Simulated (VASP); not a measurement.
Calculation: PBE GGA, VASP's PBE PAW potentials (set 64) (plane waves; VASP 6.6.1).

The input files of a VASP run:

**KPOINTS**
```
Automatic mesh
0
Gamma
1 1 1
0 0 0
```

### POSCAR
```
CSi216
1
   16.4056120506     0.0000000000     0.0000000000
    0.0000000000    16.4056120506     0.0000000000
    0.0000000000     0.0000000000    16.4056120506
Si C
216 1
Direct
  0.6665514752   0.0007336540   0.0012632777
  0.7494012998   0.0848723268   0.0848809251
  0.8331597284   0.1668669928   0.0007425210
  0.9152328524   0.2505341816   0.0848912330
  0.8328880237   0.0008835516   0.1673851538
  0.9138119746   0.0861832970   0.2511348812
  0.3329139647   0.9996981687   0.0011574291
  0.4164185112   0.0833091885   0.0840423232
  0.4989398224   0.1637670892   0.9969752720
  0.5841118412   0.2460760324   0.0771067528
  0.6668315489   0.3331792053   0.9973952139
  0.7540929919   0.4157448109   0.0770576780
  0.8362548213   0.5010173261   0.9968933385
  0.9167086903   0.5835578108   0.0839424519
  0.4999746087   0.0000940355   0.1672590532
  0.5831227515   0.0837895754   0.2505271346
  0.6652384670   0.1688824096   0.1678229878
  0.7408752993   0.2591673888   0.2527998093
  0.8312647410   0.3346964995   0.1678358948
  0.9163047219   0.4168916467   0.2505064517
  0.6665420716   0.0004473662   0.3337339805
  0.7495133457   0.0840926529   0.4171480738
  0.8283296327   0.1716857398   0.3334073845
  0.9158541504   0.2505296812   0.4171343663
  0.8333369868   0.0003626322   0.4998152566
  0.9166701733   0.0831909469   0.5836316371
  0.0000958231   0.9999760701   0.0007866813
  0.0828884693   0.0832007136   0.0845524776
  0.1662523488   0.1662606456   0.0010370436
  0.2497506512   0.2498736989   0.0838163089
  0.3303294839   0.3322630770   0.9969007433
  0.4125016536   0.4176476147   0.0768423476
  0.4997808422   0.5002754939   0.9971472106
  0.5824935005   0.5872498581   0.0771178516
  0.6677603896   0.6694735651   0.9970461292
  0.7501606706   0.7501972076   0.0838318682
  0.8337781467   0.8337493572   0.0010624229
  0.9167557898   0.9172496283   0.0845292867
  0.1666652339   0.9998429407   0.1674419349
  0.2501539383   0.0833873854   0.2505567344
  0.3336776782   0.1672430569   0.1675370780
  0.4173445795   0.2509245586   0.2512183078
  0.4925696759   0.3262569557   0.1527322566
  0.5831473344   0.4166659376   0.2095737345
  0.6739589225   0.5071078131   0.1529142396
  0.7491546020   0.5825760409   0.2512442516
  0.8327954853   0.6662581074   0.1675137990
  0.9166308303   0.7498608323   0.2504983791
  0.3334948039   0.9999358942   0.3337625651
  0.4167050318   0.0836073459   0.4171466954
  0.5007472256   0.1672238235   0.3342836139
  0.5815358980   0.2466303905   0.4236174502
  0.6589767737   0.3409837232   0.3489990364
  0.7533283676   0.4185537505   0.4235711746
  0.8328607068   0.4992311072   0.3343186148
  0.9164585432   0.5833522795   0.4171329814
  0.5001943781   0.9999616373   0.5003006414
  0.5828390294   0.0818551615   0.5856356035
  0.6670573101   0.1644017248   0.5037154092
  0.7506192766   0.2494423179   0.5851772374
  0.8355456923   0.3330941395   0.5036304134
  0.9181430323   0.4172814319   0.5855164217
  0.6667584089   0.9991951288   0.6676120813
  0.7502688883   0.0826923944   0.7505269713
  0.8339233517   0.1660364070   0.6677090487
  0.9172826269   0.2496786952   0.7505078046
  0.8335047670   0.9999912527   0.8343216236
  0.9167270062   0.0833060215   0.9177154292
  0.9992843070   0.3334917493   0.0012977492
  0.0832644294   0.4167126040   0.0841232041
  0.1672875093   0.4998616056   0.0012665664
  0.2513750276   0.5828362546   0.0848759722
  0.3335267237   0.6664959884   0.0007011090
  0.4172744260   0.7484470998   0.0849707684
  0.5001278282   0.8326274446   0.0013185440
  0.5833132043   0.9167355374   0.0840687875
  0.9992018329   0.1670423533   0.1673960610
  0.0830607165   0.2500867188   0.2505695693
  0.1666029007   0.3333087035   0.1671776000
  0.2502388974   0.4166004899   0.2504102613
  0.3354162865   0.4986544918   0.1676904584
  0.4258728707   0.5739456592   0.2528447952
  0.5014052662   0.6643710111   0.1678613889
  0.5834617526   0.7496999473   0.2504461625
  0.6666722222   0.8333548141   0.1671470570
  0.7498643122   0.9169609144   0.2505233464
  0.9988211288   0.0011775059   0.3333569154
  0.0830616095   0.0833859046   0.4169913960
  0.1666139394   0.1667544351   0.3337253567
  0.2502691711   0.2499868609   0.4172036949
  0.3336938769   0.3343247021   0.3343380541
  0.4132020323   0.4149418546   0.4236455124
  0.5077740638   0.4920607523   0.3490158945
  0.5849798205   0.5866708007   0.4235121386
  0.6657157517   0.6662224662   0.3343733259
  0.7500530783   0.7497158343   0.4171614226
  0.8332203782   0.8333612709   0.3336222586
  0.9166509344   0.9168176660   0.4169037286
  0.1665809205   0.9998022764   0.4999368746
  0.2496806762   0.0829857414   0.5836029244
  0.3333343893   0.1665791217   0.5007444036
  0.4153787133   0.2486217042   0.5867424723
  0.4985831568   0.3319561747   0.5047132626
  0.5833868342   0.4166446646   0.5855732252
  0.6679978268   0.5014575245   0.5046596433
  0.7514104245   0.5846324899   0.5866516109
  0.8334969768   0.6667184506   0.5007345031
  0.9170279518   0.7503705272   0.5836659531
  0.3330932395   0.9993755633   0.6664772192
  0.4159085014   0.0819296411   0.7509106360
  0.4996051879   0.1653429598   0.6685202292
  0.5832461276   0.2494793585   0.7505075607
  0.6669695474   0.3330226689   0.6678097421
  0.7505170122   0.4167536596   0.7504795725
  0.8346397977   0.5004164308   0.6684670443
  0.9179778734   0.5841096866   0.7509195590
  0.4995195377   0.9984415911   0.8336263589
  0.5834449401   0.0814765228   0.9154376023
  0.6666525526   0.1659451476   0.8332514742
  0.7506487530   0.2492946005   0.9158821438
  0.8339719499   0.3332595702   0.8331934154
  0.9184530380   0.4164253464   0.9153980270
  0.0002792261   0.6671258936   0.0010869825
  0.0837951826   0.7501714126   0.0844103865
  0.1666066591   0.8334109996   0.0006447729
  0.2499555558   0.9160585179   0.0844435264
  0.9999654246   0.5001365176   0.1672669211
  0.0835791500   0.5833394790   0.2506465023
  0.1674574155   0.6663003097   0.1673701863
  0.2530337583   0.7470261933   0.2510057435
  0.3338918474   0.8324941728   0.1674334296
  0.4168245518   0.9164541010   0.2506356805
  0.9995897440   0.3334626708   0.3337645542
  0.0833398241   0.4166352226   0.4169225542
  0.1670033847   0.4999226948   0.3338064546
  0.2508130396   0.5828204843   0.4171374272
  0.3384021321   0.6615420967   0.3332986079
  0.4171507859   0.7491706679   0.4170887791
  0.5001388292   0.8329775792   0.3338176122
  0.5833988754   0.9166781743   0.4168885420
  0.9994648874   0.1666365989   0.4998789624
  0.0829765795   0.2498395679   0.5833460266
  0.1665454871   0.3333477558   0.5003479028
  0.2484770253   0.4161360377   0.5855884296
  0.3310799715   0.5004105071   0.5038199140
  0.4160129116   0.5839223360   0.5854468363
  0.4994923479   0.6687665658   0.5036738361
  0.5838377960   0.7513312564   0.5854108196
  0.6665813051   0.8333532648   0.5002495331
  0.7500226332   0.9169237799   0.5832728541
  0.9999736824   0.0000080323   0.6670850087
  0.0831231486   0.0832560183   0.7506586284
  0.1660847254   0.1662910380   0.6666420823
  0.2484953929   0.2492658322   0.7511498119
  0.3319428918   0.3328122644   0.6685407224
  0.4159927270   0.4166311681   0.7505270443
  0.4997406090   0.5002246082   0.6678574744
  0.5833647792   0.5840125412   0.7504423656
  0.6672209907   0.6680195979   0.6684438506
  0.7506584479   0.7515339110   0.7511174916
  0.8336238172   0.8339309127   0.6666132003
  0.9167004697   0.9168365786   0.7506187183
  0.1665627595   0.9998980992   0.8337962491
  0.2495536802   0.0828749485   0.9177350931
  0.3322931154   0.1655512569   0.8333644977
  0.4158881433   0.2491985570   0.9156620365
  0.4995008695   0.3329107827   0.8329697045
  0.5833272446   0.4166757335   0.9150392460
  0.6670613708   0.5004890145   0.8329140396
  0.7507525259   0.5840337424   0.9156521772
  0.8343162303   0.6677319058   0.8333384344
  0.9170681229   0.7504490862   0.9176726854
  0.0000950843   0.8334862571   0.1674379818
  0.0834546646   0.9165838171   0.2508564134
  0.0001071970   0.6666259699   0.3338022160
  0.0837038459   0.7499825504   0.4169449220
  0.1680687898   0.8319574822   0.3332945506
  0.2500840447   0.9163783150   0.4168421038
  0.0001960504   0.5000051590   0.5003301784
  0.0837382538   0.5835530737   0.5833052146
  0.1672508904   0.6667758876   0.4998134716
  0.2499656203   0.7501335085   0.5835462273
  0.3332869221   0.8328454258   0.4997289227
  0.4166359633   0.9163100862   0.5831581949
  0.0006675907   0.3332430945   0.6675279750
  0.0832399809   0.4166600871   0.7505145986
  0.1658594529   0.5001138897   0.6675681084
  0.2492600291   0.5835991918   0.7505734669
  0.3326291284   0.6673969340   0.6678926810
  0.4164281333   0.7507844519   0.7505382160
  0.4999792417   0.8340493992   0.6674369433
  0.5833315596   0.9165634564   0.7505925725
  0.0000439905   0.1665507183   0.8343387905
  0.0825946269   0.2497983537   0.9183038261
  0.1650141689   0.3329828367   0.8337684561
  0.2481205250   0.4169003274   0.9154719727
  0.3325631119   0.5000569110   0.8332386723
  0.4159131605   0.5841495790   0.9156524419
  0.4999739271   0.6674721253   0.8331799589
  0.5831282793   0.7517334538   0.9156183883
  0.6670185107   0.8349097099   0.8339390999
  0.7502713673   0.9174272273   0.9183105312
  0.0002301228   0.8334582140   0.4999902943
  0.0833335803   0.9167446418   0.5836944209
  0.0005913424   0.6670050422   0.6665968550
  0.0834775383   0.7501080019   0.7505722266
  0.1666524964   0.8333580325   0.6669640169
  0.2498994748   0.9165886204   0.7504877247
  0.0014039141   0.5004346736   0.8336233334
  0.0837952128   0.5835112247   0.9182981060
  0.1664525626   0.6667548087   0.8343804086
  0.2499691040   0.7500192808   0.9175753371
  0.3331867462   0.8335506495   0.8343140547
  0.4164252399   0.9160988407   0.9183342810
  0.0000964549   0.8334550917   0.8337965296
  0.0833001333   0.9167091517   0.9172370319
  0.5831530000   0.4164336992   0.3172200004
```

**INCAR**
```
! general
SYSTEM     = CSi216
PREC       = Normal
ENCUT      = 400
LREAL      = Auto
LASPH      = .True.
ISYM       = 0
NELECT     = 867.0

! electronic loop
EDIFF      = 1E-6
NELM       = 100
NELMIN     = 4
ALGO       = Fast

! smearing
ISMEAR     = 0
SIGMA      = 0.05

! functional
GGA        = PE

! spin
ISPIN      = 2
MAGMOM     = 217*0.0046
NUPDOWN    = 1

! output
LWAVE      = .False.
LCHARG     = .False.
LORBIT     = 11

! other
LHYPERFINE = .True.
```

POTCAR, in this order: Si C (PBE.64 set). Program: vasp_gam. Read from the step before: WAVECAR.

What VASP printed:

OSZICAR:
```
       N       E                     dE             d eps       ncg     rms          rms(c)
DAV:   1    -0.118036680745E+04   -0.11804E+04   -0.53339E-05  3372   0.118E-02    0.290E-02
RMM:   2    -0.118036679764E+04    0.98075E-05   -0.18344E-04  2432   0.727E-03    0.346E-02
RMM:   3    -0.118036678577E+04    0.11870E-04   -0.39563E-05  2115   0.464E-03    0.847E-03
RMM:   4    -0.118036678558E+04    0.19203E-06   -0.14624E-05  1883   0.221E-03    0.271E-03
RMM:   5    -0.118036678564E+04   -0.60027E-07   -0.12272E-06  1597   0.982E-04
   1 F= -.11803668E+04 E0= -.11803583E+04  d E =-.170440E-01  mag=     1.0000
```

OUTCAR:
```
------------------------ aborting loop because EDIFF is reached ----------------------------------------
  FORCE on cell =-STRESS in cart. coord.  units (eV):
  Direction    XX          YY          ZZ          XY          YZ          ZX
  --------------------------------------------------------------------------------------
  Total       -7.6386738     -7.7488684      6.7209927      2.7651448      0.0649913      0.0041214
  in kB       -2.7717320     -2.8117167      2.4387467      1.0033470      0.0235824      0.0014955
  external PRESSURE =      -1.0482340 kB  Pullay stress =       0.0000000 kB
  volume of cell :     4415.47
      direct lattice vectors                 reciprocal lattice vectors
    16.405612051  0.000000000  0.000000000     0.060954751  0.000000000  0.000000000
     0.000000000 16.405612051  0.000000000     0.000000000  0.060954751  0.000000000
     0.000000000  0.000000000 16.405612051     0.000000000  0.000000000  0.060954751
 POSITION                                       TOTAL-FORCE (eV/Angst)
 -----------------------------------------------------------------------------------
     10.93518      0.01204      0.02072        -0.005931     -0.005322      0.001580
     12.29439      1.39238      1.39252        -0.002558     -0.006992     -0.000995
     13.66850      2.73756      0.01218        -0.000972     -0.001520     -0.001964
     15.01496      4.11017      1.39269         0.004164      0.004273     -0.000214
     13.66404      0.01450      2.74606        -0.000708      0.002298      0.001730
     14.99164      1.41389      4.12002         0.004104     -0.002457      0.002007
      5.46166     16.40066      0.01899         0.000656      0.000068     -0.000846
      6.83160      1.36674      1.37877         0.003583     -0.002360      0.004094
      8.18541      2.68670     16.35599        -0.006606     -0.000785     -0.001636
      9.58271      4.03703      1.26498         0.003043      0.000448     -0.005178
     10.93978      5.46601     16.36288         0.001440     -0.004934     -0.003130
     12.37136      6.82055      1.26418        -0.002340      0.003519      0.002307
     13.71927      8.21950     16.35465         0.001318      0.002454      0.001611
     15.03917      9.57362      1.37713         0.001938     -0.001552      0.004147
      8.20239      0.00154      2.74399        -0.003297     -0.002092      0.003207
      9.56649      1.37462      4.11005         0.000034      0.001153      0.001589
     10.91364      2.77062      2.75324         0.003886     -0.002704     -0.001681
     12.15451      4.25180      4.14734         0.001319     -0.002544     -0.010509
     13.63741      5.49090      2.75345        -0.000701     -0.001546     -0.003358
     15.03254      6.83936      4.10971        -0.003797      0.001520      0.005095
     10.93503      0.00734      5.47511        -0.000383      0.001252      0.002258
     12.29623      1.37959      6.84357        -0.000189      0.004332     -0.001530
     13.58925      2.81661      5.46975        -0.006142      0.001622     -0.000262
     15.02515      4.11009      6.84334        -0.000788      0.002371      0.003114
     13.67140      0.00595      8.19978        -0.001089      0.002470      0.000116
     15.03854      1.36480      9.57483         0.001667      0.001360     -0.000508
      0.00157     16.40522      0.01291        -0.004170     -0.000873      0.002807
      1.35984      1.36496      1.38714        -0.004973      0.006269      0.004542
      2.72747      2.72761      0.01701         0.002644      0.000742     -0.001496
      4.09731      4.09933      1.37506        -0.000283     -0.002746      0.003152
      5.41926      5.45098     16.35477         0.003096      0.000276      0.000060
      6.76734      6.85176      1.26065         0.002576     -0.000063     -0.002504
      8.19921      8.20733     16.35881        -0.002766      0.001144     -0.005617
      9.55616      9.63419      1.26517        -0.000152      0.000258     -0.004597
     10.95502     10.98312     16.35715        -0.003680      0.004395     -0.000401
     12.30684     12.30744      1.37531         0.001768      0.002926      0.002404
     13.67864     13.67817      0.01743        -0.005678     -0.002050     -0.002760
     15.03994     15.04804      1.38675        -0.002911      0.002911      0.003804
      2.73425     16.40304      2.74699         0.000180      0.000615     -0.000362
      4.10393      1.36802      4.11054         0.000293      0.000623     -0.001360
      5.47419      2.74372      2.74855        -0.002035     -0.001571     -0.001616
      6.84679      4.11657      4.12139         0.002623      0.002311     -0.003857
      8.08091      5.35245      2.50567        -0.000376     -0.003572     -0.001784
      9.56689      6.83566      3.43819         0.015174      0.007078     -0.039562
     11.05671      8.31941      2.50865        -0.010974     -0.008185     -0.007815
     12.29034      9.55752      4.12182         0.000623      0.002417      0.000160
     13.66252     10.93037      2.74817         0.001444      0.003551     -0.000844
     15.03789     12.30193      4.10958         0.001105     -0.000527     -0.000253
      5.47119     16.40456      5.47558         0.000257      0.002103      0.002015
      6.83630      1.37163      6.84355         0.000369      0.004576      0.001467
      8.21506      2.74341      5.48413         0.001871      0.003505     -0.000546
      9.54045      4.04612      6.94970        -0.005509     -0.009264     -0.003986
     10.81092      5.59405      5.72554        -0.014938      0.024427     -0.011568
     12.35881      6.86663      6.94894        -0.001136      0.001435     -0.007153
     13.66359      8.19019      5.48470         0.000253      0.002388     -0.004464
     15.03506      9.57025      6.84332        -0.004457      0.000143      0.002387
      8.20599     16.40498      8.20774        -0.003353     -0.000253      0.001061
      9.56183      1.34288      9.60771        -0.000219      0.005985     -0.005782
     10.94348      2.69711      8.26376        -0.003955      0.003222     -0.003151
     12.31437      4.09225      9.60019        -0.003056      0.005562     -0.002219
     13.70764      5.46461      8.26237         0.000794     -0.004326      0.002590
     15.06270      6.84576      9.60576        -0.000892     -0.000555     -0.002061
     10.93858     16.39241     10.95258        -0.003434     -0.000090     -0.005038
     12.30862      1.35662     12.31285         0.003335      0.000317      0.001281
     13.68102      2.72393     10.95418        -0.003292      0.002253     -0.000591
     15.04858      4.09613     12.31254        -0.000236     -0.000026      0.000467
     13.67416     16.40547     13.68756        -0.001915     -0.000151     -0.003592
     15.03947      1.36669     15.05568        -0.001833      0.002710      0.000701
     16.39387      5.47114      0.02129         0.005710      0.000555      0.000333
      1.36600      6.83643      1.38009         0.003954     -0.002238      0.010612
      2.74445      8.20054      0.02078        -0.004009     -0.001441     -0.002400
      4.12396      9.56179      1.39244        -0.001616     -0.003627     -0.000293
      5.47171     10.93427      0.01150        -0.000871     -0.001099      0.003820
      6.84564     12.27873      1.39400         0.004196      0.006890     -0.001317
      8.20490     13.65976      0.02163         0.001513      0.004064     -0.003617
      9.56961     15.03961      1.37920         0.000845     -0.003530      0.010422
     16.39252      2.74043      2.74623        -0.005336      0.000751      0.002629
      1.36266      4.10283      4.11075        -0.002876     -0.000728      0.001160
      2.73322      5.46813      2.74265         0.003562     -0.002309      0.004663
      4.10532      6.83459      4.10813         0.001776     -0.000577      0.002290
      5.50271      8.18073      2.75106         0.000319      0.002628      0.002422
      6.98671      9.41593      4.14807         0.002523      0.004531     -0.002302
      8.22586     10.89941      2.75387        -0.002986      0.001269     -0.003292
      9.57205     12.29929      4.10872        -0.004196     -0.001757      0.002317
     10.93717     13.67170      2.74215         0.004729     -0.003351      0.004803
     12.30198     15.04331      4.10999         0.003091      0.002573      0.000707
     16.38627      0.01932      5.46892         0.001391     -0.001186      0.005119
      1.36268      1.36800      6.84100         0.005259     -0.001519     -0.000009
      2.73340      2.73571      5.47497         0.002629      0.001567     -0.002631
      4.10582      4.10119      6.84448         0.002310      0.000180     -0.000313
      5.47445      5.48480      5.48502         0.003385      0.004295      0.000648
      6.77883      6.80738      6.95016        -0.007083     -0.002421     -0.004887
      8.33034      8.07256      5.72582        -0.007964      0.005040     -0.003334
      9.59695      9.62469      6.94798         0.000653      0.009921     -0.001645
     10.92147     10.92979      5.48560         0.000061     -0.001396     -0.005337
     12.30508     12.29955      6.84379        -0.001230     -0.004431      0.001393
...
```
(Selected blocks of OUTCAR.)

This is a static run: the electronic loop converged, and the atoms were held fixed, with forces of up to 0.05 eV/Å left on them. At this cut-off the stress carries a Pulay error, which pulls relaxed volumes low. The cell is charged, with a uniform compensating background.  The supercell is sampled at Γ alone, which is coarse: total energies, pressure and levels can be off, energies of defects by several tenths of an eV.

The cell is a supercell with a defect, built from Si (diamond): C_i, charge +1.
